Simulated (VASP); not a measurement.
Data:

```
CELL_PARAMETERS angstrom
      0.00000     3.67131     3.67131
      3.67131     0.00000     3.67131
      3.67131     3.67131     0.00000
ATOMIC_POSITIONS crystal
  K  0.25000 0.25000 0.25000
  K  0.75000 0.75000 0.75000
  S  0.00000 0.00000 0.00000
```

The numbers are results of vdW-DF2, VASP's PBE PAW potentials (set 64) (plane waves; VASP), not measurements. Run with 520 eV cut-off, 5×5×5 Γ-centred mesh, Gaussian smearing of 0.050 eV, potentials K_sv S.

### Question
Give the stress tensor in GPa (positive for a compressed cell).

### Answer

```
1.42  0.00  0.00
0.00  1.42  0.00
0.00  0.00  1.42
```
The pressure is its mean diagonal, 1.42 GPa.

The compound is K2S in the antifluorite structure. This cell is one point of a volume scan, at 0.94 of the reference volume.
